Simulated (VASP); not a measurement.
Method: HSE06 screened hybrid, VASP's PBE PAW potentials (set 64) (plane waves; VASP).

A VASP calculation is set up with these files.

**POSCAR**
```
Al35BeN36
1
    4.6932676572    -8.1289780182     0.0000000000
    4.6932676572     8.1289780182     0.0000000000
    0.0000000000     0.0000000000    10.0192026154
Al N Be
35 36 1
Direct
  0.2219460547   0.1107537911   0.2495356873
  0.1112708032   0.2226446539   0.9990406484
  0.2220470991   0.1109024258   0.7489971930
  0.1138444609   0.2245894237   0.4986104445
  0.2247592171   0.4455810601   0.2526818653
  0.1112295893   0.5550544129   0.9990713899
  0.2223981857   0.4443247198   0.7446718543
  0.1137508806   0.5554066507   0.4985753135
  0.2219513874   0.7776019608   0.2495332146
  0.1109696082   0.8887286195   0.9992874714
  0.2220299042   0.7772938117   0.7490083088
  0.1107870711   0.8885186425   0.4993286833
  0.5556264715   0.1109814597   0.2499379413
  0.4445918365   0.2225847742   0.9990542609
  0.5550648344   0.1106271303   0.7488011739
  0.4438232028   0.2245444226   0.4986476519
  0.5538864756   0.4455400286   0.2527003116
  0.4442259687   0.5553249795   0.9971640715
  0.5549623058   0.4443175352   0.7447187632
  0.5539500555   0.7748135562   0.2526658302
  0.4446444324   0.8883980811   0.9990357724
  0.5550135144   0.7768880284   0.7446867089
  0.4438457297   0.8854501788   0.4986105945
  0.8885622460   0.1110106928   0.2499819748
  0.7776196787   0.2220529207   0.9995463608
  0.8887456043   0.1106560891   0.7488537870
  0.7774320188   0.2218414724   0.4989783464
  0.8884877021   0.4439099009   0.2499624762
  0.7769226588   0.5550490741   0.9990712478
  0.8886364442   0.4442735188   0.7488108980
  0.7746907174   0.5554257279   0.4985949240
  0.8887195158   0.7775504778   0.2494842840
  0.7770055956   0.8884090702   0.9991105885
  0.8884082760   0.7772730852   0.7489748709
  0.7746797904   0.8854684710   0.4985857873
  0.2215881639   0.1100884518   0.4413957505
  0.1115039343   0.2232222203   0.1925160529
  0.2221973893   0.1112039881   0.9421031639
  0.1103820209   0.2211978812   0.6914767671
  0.2305583230   0.4483666913   0.4457452785
  0.1114876725   0.5546755976   0.1925881908
  0.2222500319   0.4443661350   0.9401847304
  0.1103179916   0.5553301350   0.6914548529
  0.2215853520   0.7777161436   0.4414265961
  0.1108569867   0.8886758390   0.1910729140
  0.2221973502   0.7774212703   0.9421309584
  0.1107914158   0.8884903864   0.6921931275
  0.5546546084   0.1104292798   0.4419900640
  0.4449081409   0.2231473838   0.1925014070
  0.5552517840   0.1108172603   0.9420271091
  0.4439747127   0.2212464447   0.6915805969
  0.5509090879   0.4483078813   0.4457185047
  0.4441909909   0.5552953748   0.1895940318
  0.5552049670   0.4443335268   0.9402346858
  0.4441363617   0.5551846938   0.6934524672
  0.5508816341   0.7686886282   0.4457667130
  0.4448943242   0.8880799235   0.1925354693
  0.5552877051   0.7772856163   0.9402285980
  0.4439644097   0.8888604138   0.6915197817
  0.8888422077   0.1104645235   0.4420180178
  0.7775644257   0.2219833153   0.1916796568
  0.8888236149   0.1108351283   0.9420167874
  0.7775288501   0.2218446999   0.6919925195
  0.8888164013   0.4446228914   0.4419956875
  0.7762501577   0.5545960958   0.1925143286
  0.8887864579   0.4444727215   0.9420420717
  0.7780586450   0.5553991844   0.6915048014
  0.8891658615   0.7776796150   0.4413738404
  0.7762991321   0.8881133045   0.1925689078
  0.8884325373   0.7774330829   0.9420729034
  0.7781447387   0.8888946616   0.6914803146
  0.4440992747   0.5551107612   0.4891996511
```

**KPOINTS**
```
Automatic mesh
0
Gamma
1 1 1
0 0 0
```

INCAR:
```
! general
SYSTEM   = Al35BeN36
PREC     = Normal
ENCUT    = 400
LREAL    = Auto
LASPH    = .TRUE.
ISYM     = 0
NELECT   = 286.0

! electronic loop
EDIFF    = 1E-5
NELM     = 50
NELMIN   = 4
ALGO     = Normal

! smearing
ISMEAR   = 0
SIGMA    = 0.05

! functional
GGA      = PE
LHFCALC  = .TRUE.
AEXX     = 0.25
HFSCREEN = 0.2
PRECFOCK = Fast

! ions
ISIF     = 0

! output
LWAVE    = .FALSE.
LCHARG   = .FALSE.
```

POTCAR, in this order: Al N Be (PBE.64 set). Program: vasp_gam. Read from the step before: WAVECAR.

The run wrote:

### OSZICAR
```
       N       E                     dE             d eps       ncg     rms          rms(c)
DAV:   1    -0.627382534847E+03   -0.62738E+03   -0.17686E+01   440   0.856E+00    0.497E+01
DAV:   2    -0.627478639047E+03   -0.96104E-01   -0.32763E-01   428   0.153E+00    0.334E+01
DAV:   3    -0.627467004838E+03    0.11634E-01   -0.74025E-02   396   0.545E-01    0.206E+01
DAV:   4    -0.627457231937E+03    0.97729E-02   -0.87274E-03   440   0.300E-01    0.122E+01
DAV:   5    -0.627456102982E+03    0.11290E-02   -0.18948E-02   392   0.243E-01    0.708E+00
DAV:   6    -0.627454738206E+03    0.13648E-02   -0.20136E-03   456   0.147E-01    0.417E+00
DAV:   7    -0.627454836118E+03   -0.97912E-04   -0.42978E-03   408   0.101E-01    0.237E+00
DAV:   8    -0.627454613624E+03    0.22249E-03   -0.49954E-04   444   0.783E-02    0.138E+00
DAV:   9    -0.627454649745E+03   -0.36121E-04   -0.12146E-03   424   0.598E-02    0.765E-01
DAV:  10    -0.627454628876E+03    0.20869E-04   -0.12195E-04   444   0.368E-02    0.438E-01
DAV:  11    -0.627454633468E+03   -0.45920E-05   -0.31207E-04   400   0.313E-02    0.247E-01
DAV:  12    -0.627454636313E+03   -0.28446E-05   -0.34125E-05   356   0.175E-02
   1 F= -.62745464E+03 E0= -.62745464E+03  d E =-.115085E-17
```

**OUTCAR**
```
------------------------ aborting loop because EDIFF is reached ----------------------------------------
  volume of cell :      764.49
      direct lattice vectors                 reciprocal lattice vectors
     4.693267657 -8.128978018  0.000000000     0.106535582 -0.061508347  0.000000000
     4.693267657  8.128978018  0.000000000     0.106535582  0.061508347  0.000000000
     0.000000000  0.000000000 10.019202615     0.000000000  0.000000000  0.099808342
  FREE ENERGIE OF THE ION-ELECTRON SYSTEM (eV)
  ---------------------------------------------------
  free  energy   TOTEN  =      -627.4546363129 eV

  energy  without entropy=     -627.4546363129  energy(sigma->0) =     -627.45463631

  exchange ACFDT corr.  =         0.00000000  see jH, gK, PRB 81, 115126
```
(Selected blocks of OUTCAR.)

### OUTCAR
```
 val. band max:        4.7476422219   @ k =   0.0000   0.0000   0.0000

 cond. band min:       5.5057175790   @ k =   0.0000   0.0000   0.0000


 Fermi energy:         5.0573923160

 k-point     1 :       0.0000    0.0000    0.0000
  band No.  band energies     occupation
      1     -11.6090      2.00000
      2     -10.7114      2.00000
      3     -10.6460      2.00000
      4     -10.3434      2.00000
      5     -10.3429      2.00000
      6     -10.3372      2.00000
      7     -10.3131      2.00000
      8     -10.3130      2.00000
      9     -10.2618      2.00000
     10      -9.6828      2.00000
     11      -9.6818      2.00000
     12      -9.6793      2.00000
     13      -9.6783      2.00000
     14      -9.6657      2.00000
     15      -9.6480      2.00000
     16      -9.6466      2.00000
     17      -9.6461      2.00000
     18      -9.6387      2.00000
     19      -9.5678      2.00000
     20      -9.5676      2.00000
     21      -9.5084      2.00000
     22      -9.3400      2.00000
     23      -9.0658      2.00000
     24      -9.0656      2.00000
     25      -9.0632      2.00000
     26      -9.0428      2.00000
     27      -9.0175      2.00000
     28      -8.9791      2.00000
     29      -8.9148      2.00000
     30      -8.9135      2.00000
     31      -8.8631      2.00000
     32      -8.8625      2.00000
     33      -8.8585      2.00000
     34      -8.7624      2.00000
     35      -8.7277      2.00000
     36      -8.7275      2.00000
     37      -1.3828      2.00000
     38      -0.2311      2.00000
     39      -0.2305      2.00000
     40      -0.2169      2.00000
     41      -0.2057      2.00000
     42      -0.1505      2.00000
     43      -0.1500      2.00000
     44      -0.1438      2.00000
     45      -0.1431      2.00000
     46      -0.1428      2.00000
     47      -0.1338      2.00000
     48      -0.1333      2.00000
     49      -0.1320      2.00000
     50      -0.1113      2.00000
     51      -0.1004      2.00000
...
```

The cell is charged, with a uniform compensating background. The supercell is sampled at Γ alone, which is coarse: total energies, pressure and levels can be off, energies of defects by several tenths of an eV.

The cell is a supercell with a defect, built from AlN (wurtzite): Be_Al, charge +1. The cell's shape comes from a PBE relaxation. The run is not spin-polarised, so no state with unpaired spins was tried.
